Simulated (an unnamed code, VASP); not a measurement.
## PtS2 in two plane-wave programs

Aim: how closely do two programs agree when they are given the same cell, functional and k mesh? The cell is generated by rule, not measured, and may not be a known phase. Of the first pair: The structure shown is the start of the unnamed-code relaxation below; VASP solves that cell, so the two are compared at the walk's first step.

Calculated with the unnamed code; plane waves, with VASP 6.6.1 beside it; r2SCAN with D3(BJ).

### 1. Starting point

It takes space group P-3m1 (No. 164, trigonal). The conventional cell has a = 3.580 Å, b = 3.580 Å, c = 5.040 Å, α = 90.00°, β = 90.00°, γ = 120.00°. S has 3 Pt at 2.41 Å nearest. Nearest to Pt lie 6 S at 2.41 Å. Farther neighbours and most contacts between anions are not listed.

### 2. The unnamed code: relaxation, r2SCAN with D3(BJ)

The unnamed code runs on its default PAW (the set named soft_2) files.

The two programs are compared at the cell with which this relaxation starts, whose forces are those of its first step.

Input file input.yaml:

```yaml
crystal:
  lattice:
    - [3.58, 0.0, 0.0]
    - [-1.79, 3.1003709455, 0.0]
    - [0.0, 0.0, 5.04]
  atoms:
    - { symbol: S, position: [0.3333333333, 0.6666666667, 0.0] }
    - { symbol: Pt, position: [0.0, 0.0, 0.244047619] }
    - { symbol: S, position: [0.6666666667, 0.3333333333, 0.4880952381] }
kpoints:
  mp_grid: { grid: [8, 8, 6] }
scf:
  occupations: { method: fixed }
  max_iter: 120
hamiltonian:
  xc: r2scan
  dispersion: d3bj
output: {}
relax:
  f_tol: 0.01
  max_steps: 40
  cell: { fix: [a, b, angles] }
```

Launch:

```sh
$ dft run input.yaml --threads 4 --pin off --max-ram 10240MiB --backend cpu --events-out ev --progress --plain --runs-dir out
```

Numbers of over 12 decimals in the logs are rounded to 6 here.

The program printed:

```text
Warning: the engine holds no damping parameters fitted to this dispersion correction and functional, so the run takes those fitted to r2scan beside the three-body term, which d3bj leaves out (hamiltonian.dispersion, under Limitations)
Engine: dft, aarch64-unknown-linux-gnu
Pseudopotentials: kind: paw
Pseudopotential: S, paw, valence charge 6, recommended cutoff 500 eV (meta_gga), S.paw
Pseudopotential: Pt, paw, valence charge 18, recommended cutoff 500 eV (meta_gga), Pt.paw
Functional definition: r2SCAN
  parameter k0 = 0.174
  parameter k1 = 0.065
  parameter a1 = 4.9479
  exchange = r2scan_x(k0 = k0, k1 = k1, a1 = a1)
  correlation = r2scan_c
Crystal: 3 atoms, lattice volume = 55.941 Å³
Basis set: ecut = 500 eV, 1459 PW (Γ), exchange–correlation on 108×108×160 points (64 copies of the dense FFT grid, shifted against one another)
Bands: 19, of which v1, the nominal top of the filled ones, is band 15 counted from 1 (14 counted from 0)
Symmetry: 12 space group operations
Space group: P-3m1 (ITA 164), of the structure as read, at distance tolerance 3.8e-5 Å
k-points: 50 of 384
Non-local potential: S, projectors of the file, l = 0: 2, l = 1: 2, l = 2: 2
Non-local potential: Pt, projectors of the file, l = 0: 3, l = 1: 2, l = 2: 2, l = 3: 1
PAW form: soft (Blöchl's): semilocal exchange-correlation on the pseudo side does not see the compensation charge
PAW frozen core: S, regenerated for the run's functional (the file was generated under x = pbe(κ = 0.804, μ = 0.219515), c = pbe(β = 0.066725))
PAW frozen core: Pt, regenerated for the run's functional (the file was generated under x = pbe(κ = 0.804, μ = 0.219515), c = pbe(β = 0.066725))
PAW one-centre angular grid: S, 302 points (default); XC on 160 Gauss nodes
PAW one-centre angular grid: Pt, 590 points (default); XC on 160 Gauss nodes
Initial density: superposition of atomic densities (neutral atoms: chi_scale 0, normalization atom), corrected by the library's trained network
Initial wavefunctions: pseudopotential atomic-orbital guess
Functional: x = r2scan, c = r2scan; τ floored in thin density (d = 2e-4 eV/Å³)
SCF iter   1: F=—  HF=-14350.290187 eV  |F-HF|=—  |Δ(HF+E_count)|=         —  Δρ=8.58e-3  dr2=3.66e-2  dr2_τ=8.14e-2  ethr=1.77e-3  ⟨swp⟩=5.0  Hψ=4222  notcnv=0  defer=100
preconditioner: auto → Resta (q_TF=auto, 2.459 Å⁻¹)  ε∞=6.4  [insulator: Δε(μ)=0.614 eV  Ē_g=10.043 eV  n_scr=20 (ndim 8)  ℏωp=23.3 eV  f_vac=0.015  ε∞_Penn≈6.4]
SCF iter   2: F=—  HF=-14350.322960 eV  |F-HF|=—  |Δ(HF+E_count)|=   3.28e-2  Δρ=5.11e-3  dr2=5.52e-3  dr2_τ=2.26e-3  ethr=1.22e-4  ⟨swp⟩=2.2  Hψ=1906  notcnv=0  defer=100
SCF iter   3: F=—  HF=-14350.323699 eV  |F-HF|=—  |Δ(HF+E_count)|=   7.39e-4  Δρ=2.81e-3  dr2=1.47e-3  dr2_τ=1.03e-4  ethr=1.84e-5  ⟨swp⟩=2.0  Hψ=1050  notcnv=0  defer=100
SCF iter   4: F=—  HF=-14350.324139 eV  |F-HF|=—  |Δ(HF+E_count)|=   4.40e-4  Δρ=2.68e-4  dr2=2.53e-5  dr2_τ=2.27e-6  ethr=4.90e-6  ⟨swp⟩=3.0  Hψ=1600  notcnv=0  defer=100
SCF iter   5: F=—  HF=-14350.324148 eV  |F-HF|=—  |Δ(HF+E_count)|=   8.52e-6  Δρ=5.99e-5  dr2=2.26e-6  dr2_τ=2.17e-7  ethr=8.42e-8  ⟨swp⟩=2.8  Hψ=1779  notcnv=0  defer=2
SCF iter   6: F=-14350.324149 eV  HF=-14350.324149 eV  |F-HF|=4.81e-8  |Δ(HF+E_count)|=   8.46e-7  Δρ=1.19e-5  dr2=7.21e-8  dr2_τ=5.11e-9  ethr=3.33e-10  ⟨swp⟩=3.1  Hψ=4145  notcnv=0
SCF 1 converged in 6 iterations: F = -14350.324149 eV  dr2 = 7.21e-8
  greatest PAW one-centre occupation: 1.000 electrons in one spin orbital (limit 2), on the Pt atom at site 1 (counted from 0), in its partial waves of l = 0
relax step   1: F+E_penalty+E_count = -14350.32414864 eV  Δ(F+E_penalty+E_count) = +0.000e0 eV  max|allowed force component| = 2.986e-1 eV/Å  Δτ_max = 0.0000 Å  P = -2.909 GPa  Ω = 55.941 Å³  fix = [a, b, alpha, beta, gamma]  reactions: a -3.325, b -3.325 GPa  (6 SCF iters, dr2 threshold 1.00e-7 eV, accepted)
[...]
relax step   3: F+E_penalty+E_count = -14350.33111205 eV  Δ(F+E_penalty+E_count) = -1.498e-3 eV  max|allowed force component| = 1.591e-3 eV/Å  Δτ_max = 0.0140 Å  P = -1.247 GPa  Ω = 55.652 Å³  energy of the carried Pulay correction = +6.545e-5 eV  fix = [a, b, alpha, beta, gamma]  reactions: a -1.822, b -1.822 GPa  (5 SCF iters, dr2 threshold 3.00e-7 eV, accepted)
[...]
relax step   4: F+E_penalty+E_count = -14350.33117902 eV  Δ(F+E_penalty+E_count) = -6.697e-5 eV  max|allowed force component| = 2.431e-3 eV/Å  Δτ_max = 0.0022 Å  P = -1.202 GPa  Ω = 55.544 Å³  energy of the carried Pulay correction = +9.019e-5 eV  fix = [a, b, alpha, beta, gamma]  reactions: a -1.777, b -1.777 GPa  (5 SCF iters, dr2 threshold 2.31e-8 eV, accepted)
[...]
relax step   5: F+E_penalty+E_count = -14350.33120947 eV  Δ(F+E_penalty+E_count) = -3.045e-5 eV  max|allowed force component| = 1.539e-4 eV/Å  Δτ_max = 0.0015 Å  P = -1.150 GPa  Ω = 55.457 Å³  energy of the carried Pulay correction = +1.101e-4 eV  fix = [a, b, alpha, beta, gamma]  reactions: a -1.726, b -1.726 GPa  (5 SCF iters, dr2 threshold 7.13e-9 eV, accepted)
[...]
relax step   6: F+E_penalty+E_count = -14350.33110626 eV  Δ(F+E_penalty+E_count) = +1.032e-4 eV  max|allowed force component| = 1.741e-4 eV/Å  Δτ_max = 0.0000 Å  P = -1.151 GPa  Ω = 55.457 Å³  fix = [a, b, alpha, beta, gamma]  reactions: a -1.725, b -1.725 GPa  stress off target by 2.48e-3 GPa on what of the cell is left free  SCF on the basis re-selected at this cell (its energy is not comparable with the rows above)  (4 SCF iters)
basis re-selected at this cell: Δ(F+E_penalty+E_count) = +1.032e-4 eV, ΔP = -0.000 GPa vs the last step (what re-selecting the basis moved, of the pressure what is left beyond the Pulay correction that the steps carried, after the strain that the cell walked since its last selection, with what the two solves' SCF thresholds leave and, on support functions, any second-order correction that the steps lacked; it is no m [...]
SCF converged after 4 iterations
Free energy (F): -14350.331106 eV
Harris-Foulkes:  -14350.331106 eV  (|F-HF|=2.18e-11)
Internal energy: -14350.331106 eV  (E = F + TS)
E sigma→0 (E₀):  -14350.331106 eV
Fermi energy:    10.660095 eV
--- Per-component energies (eV) ---
  E_band       = -346.200298
  E_kinetic    = 849.306793
  E_local      = -3040.689943  (includes V_loc(G=0)·N_el)
  E_nonlocal   = 256.730337
  E_hartree    = 1195.578118
  E_xc         = -433.381241
  E_vxc        = -526.378322  (∫ρ·V_xc dr)
  E_paw        = -10697.871953  (= ΣΔE_a)
  E_vpaw       = -306.747480  (= ΣTr[D̂ρ^β])
  E_aug_tail   = 0.000155  (compensation charges beyond the density's cutoff)
  E_vtau       = 30.421927  (kinetic-family band-sum trace: ∫τ·v_τ [+ j·A + Jᵃ·Aᵃ] dr)
  E_ewald      = -2478.958523
  E_disp       = -0.593821  (pairwise vdW)
  E_core_change = -0.451028  (= ΣΔE_core)
  E_smearing   = -0.000000  (= −TS)
  E_closure    = -0.000000  (closes the sum)
  Σ components = -14350.331106   (vs F -14350.331106, Δ=0.00e0)
--- Forces (eV/Å), atoms counted from 1 ---
  atom   1  S     -0.00000000    -0.00000000     0.00017410
  atom   2  Pt     0.00000000     0.00000000     0.00000000
  atom   3  S      0.00000000     0.00000000    -0.00017410
  max |Σ_I F_I| component: 6.94e-18 eV/Å
--- Stress (GPa, compression-positive) ---
       -1.725028       0.000000       0.000000
        0.000000      -1.725028       0.000000
        0.000000       0.000000      -0.002480
  P = ⅓ Tr σ = -1.1508 GPa (-11.508 kbar)
--- Relaxed structure (5 steps of the walk, 5 accepted, 1 SCFs on fresh bases) ---
  F+E_penalty+E_count = -14350.33110626 eV   max|allowed force component| = 1.741e-4 eV/Å   (the final SCF, on the basis selected at the relaxed cell)
  cell:  # Å, volume = 55.4565 Å³
    - [3.580000, 0, 0]
    - [-1.790000, 3.100371, 0]
    - [0, 0, 4.996388]
  atoms:
    - { symbol: S, position: [0.333333, 0.666667, 0.00252905] }
    - { symbol: Pt, position: [0, 0, 0.244048] }
    - { symbol: S, position: [0.666667, 0.333333, 0.485566] }
```

The job ended after 8.2 s (4 threads of Arm Neoverse V2, shared host; peak memory 0.51 GiB).

The column dr2 measures how far the density is from self-consistency, as an energy; F and HF (Harris–Foulkes) agree once it is small.

### 3. VASP: single point, r2SCAN with D3(BJ), start cell, pair 1

The same cell, functional and mesh now go to VASP, with its own data sets.

Lines of VASP's logs that name or quote its potential files are left out.

Input file INCAR:

```
SYSTEM = PtS2
PREC = Accurate
ENCUT = 440
EDIFF = 1E-06
NELM = 120
ISMEAR = 0
SIGMA = 0.01
LREAL = .FALSE.
ALGO = Normal
METAGGA = R2SCAN
IVDW = 12
VDW_S6 = 1
VDW_S8 = 0.78981345
VDW_A1 = 0.49484001
VDW_A2 = 5.73083694
LASPH = .TRUE.
NBANDS = 17
LORBIT = 11
LWAVE = .FALSE.
LCHARG = .FALSE.
ISIF = 2
GGA_COMPAT = .FALSE.
EFERMI = MIDGAP
LMIXTAU = .TRUE.
KPAR = 2
```

Input file POSCAR:

```
PtS2
1.0
    3.5800000000      0.0000000000      0.0000000000
   -1.7900000000      3.1003710000      0.0000000000
    0.0000000000      0.0000000000      5.0400000000
S Pt
2 1
Direct
    0.3333333333      0.6666666667      0.0000000000
    0.6666666667      0.3333333333      0.4880952381
    0.0000000000      0.0000000000      0.2440476190
```

Input file KPOINTS:

```
Automatic mesh
0
Gamma
8 8 6
0 0 0
```

The projector-augmented-wave data sets are S and Pt (PBE family, release 64).

Launch:

```sh
$ mpirun -np 2 vasp_std
```

The program printed:

```text
[banner, memory and clock lines left out]
running    2 mpi-ranks, on    1 nodes
 distrk:  each k-point on    1 cores,    2 groups
 distr:  one band on    1 cores,    1 groups

 POSCAR found type information on POSCAR S Pt
 POSCAR found :  2 types and       3 ions
|                                                                             |
|               ----> ADVICE to this user running VASP <----                  |
|                                                                             |
|     You enforced a specific xc type in the INCAR file but a different       |
|     [... a line on the potential file left out ...]
|     I HOPE YOU KNOW WHAT YOU ARE DOING!                                     |
|                                                                             |

 LDA part: xc-table for (None), standard interpolation
 POSCAR, INCAR and KPOINTS ok, starting setup
 FFT: planning ... GRIDC
 FFT: planning ... GRID_SOFT
 FFT: planning ... GRID
 WAVECAR not read
 entering main loop
       N       E                     dE             d eps       ncg     rms          rms(c)
DAV:   1     0.420485600251E+02    0.42049E+02   -0.97896E+03  1700   0.104E+03
DAV:   2    -0.715153473636E+02   -0.11356E+03   -0.11095E+03  2147   0.215E+02
DAV:   3    -0.758803624270E+02   -0.43650E+01   -0.43421E+01  2216   0.447E+01
DAV:   4    -0.759201528329E+02   -0.39790E-01   -0.39774E-01  2183   0.469E+00
DAV:   5    -0.759208299367E+02   -0.67710E-03   -0.67706E-03  2278   0.583E-01    0.176E+01
DAV:   6    -0.698237514214E+02    0.60971E+01   -0.10179E+01  1791   0.314E+01    0.135E+01
DAV:   7    -0.687792048646E+02    0.10445E+01   -0.17597E+00  1712   0.137E+01    0.659E+00
DAV:   8    -0.688039482896E+02   -0.24743E-01   -0.20959E-01  2019   0.336E+00    0.149E+00
DAV:   9    -0.688324608395E+02   -0.28513E-01   -0.50374E-02  1806   0.234E+00    0.292E-01
DAV:  10    -0.688368906887E+02   -0.44298E-02   -0.11718E-02  1926   0.881E-01    0.221E-01
DAV:  11    -0.688369243904E+02   -0.33702E-04   -0.31602E-03  1900   0.535E-01    0.149E-01
DAV:  12    -0.688378054255E+02   -0.88104E-03   -0.20074E-03  1756   0.426E-01    0.486E-02
DAV:  13    -0.688385980509E+02   -0.79263E-03   -0.38530E-04  1788   0.213E-01    0.164E-02
DAV:  14    -0.688386403297E+02   -0.42279E-04   -0.92680E-05  1899   0.847E-02    0.660E-03
DAV:  15    -0.688386712997E+02   -0.30970E-04   -0.17828E-05  1839   0.407E-02    0.416E-03
DAV:  16    -0.688386692763E+02    0.20234E-05   -0.18708E-06  1760   0.158E-02    0.292E-03
DAV:  17    -0.688386709453E+02   -0.16690E-05   -0.45208E-07   941   0.526E-03    0.640E-04
DAV:  18    -0.688386704103E+02    0.53506E-06   -0.62866E-08   904   0.219E-03
   1 F= -.69426940E+02 E0= -.69426940E+02  d E =0.000000E+00
```

(Continued in part 2 of 2.)

[Lines on the potential files, build, host, timing and source positions are cut from VASP's logs without a mark.]

[Logs are printed without paths, hosts, clocks, repeated set-up lines and the standing remarks that a program may print on its own settings, such as how far it seeks lower states.]

[Hosts, paths, dates, database ids (printed as entryN), source tags and the programs' standing remarks are cut or masked in the printed files.]

[VASP runs that did not converge can be left out without a line of their own.]
